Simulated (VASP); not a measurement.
Method: PBE GGA, VASP's PBE PAW potentials (set 64) (plane waves; VASP).

Input for VASP

**POSCAR**
```
LiF
1
    0.0000000000     2.0150000000     2.0150000000
    2.0150000000     0.0000000000     2.0150000000
    2.0150000000     2.0150000000     0.0000000000
Li F
1 1
Direct
  0.0000000000   0.0000000000   0.0000000000
  0.5000000000   0.5000000000   0.5000000000
```

**KPOINTS**
```
K-points
0
Gamma
7 7 7
0 0 0
```

File KPOINTS_OPT:
```
k-points along high-symmetry lines
10
Line-mode
Reciprocal
  0.000000   0.000000   0.000000 ! GAMMA
  0.500000   0.000000   0.500000 ! X

  0.500000   0.000000   0.500000 ! X
  0.625000   0.250000   0.625000 ! U

  0.375000   0.375000   0.750000 ! K
  0.000000   0.000000   0.000000 ! GAMMA

  0.000000   0.000000   0.000000 ! GAMMA
  0.500000   0.500000   0.500000 ! L

  0.500000   0.500000   0.500000 ! L
  0.500000   0.250000   0.750000 ! W

  0.500000   0.250000   0.750000 ! W
  0.500000   0.000000   0.500000 ! X
```

### INCAR
```
# general
SYSTEM=LiF
PREC  =Accurate
ENCUT =400
LREAL =F
LASPH =T

# electronic loop
EDIFF =1E-6
NELM  =100
ALGO  =Normal

# smearing
ISMEAR=-1
SIGMA =0.01

# functional
GGA   =PE

# ions
ISIF  =2

# output
LWAVE =F
LCHARG=F
```

POTCAR, in this order: Li_sv F (PBE.64 set). Program: vasp_std.

At this cut-off the stress carries a Pulay error, which pulls relaxed volumes low. Here it outweighs the real stress and sets the sign of the pressure, so the pressure asked for is that of this cut-off, not of LiF at this volume.

Task: Estimate the energy per atom (σ→0), pressure, band gap (over mesh and band path).

Result: 
```
Item                                        Result
----------------------------------  --------------
energy per atom (σ→0)               -4.855 eV/atom
band gap (over mesh and band path)         9.31 eV
pressure                                -10.84 GPa
```

File OSZICAR:
```
...
DAV:   9    -0.970958799346E+01   -0.11081E-03   -0.10395E-03   394   0.337E-01    0.415E-02
DAV:  10    -0.970966222039E+01   -0.74227E-04   -0.14513E-04   395   0.116E-01    0.942E-03
DAV:  11    -0.970966103111E+01    0.11893E-05   -0.46200E-06   471   0.254E-02    0.120E-03
DAV:  12    -0.970966101631E+01    0.14795E-07   -0.46501E-07   367   0.743E-03
   1 F= -.97096610E+01 E0= -.97096610E+01  d E =-.553996E-17
       N       E                     dE             ncg
       N       E                     dE             ncg
       N       E                     dE             ncg
```

The structure is a typed LiF crystal (Fm-3m). The cell was not relaxed at this level.
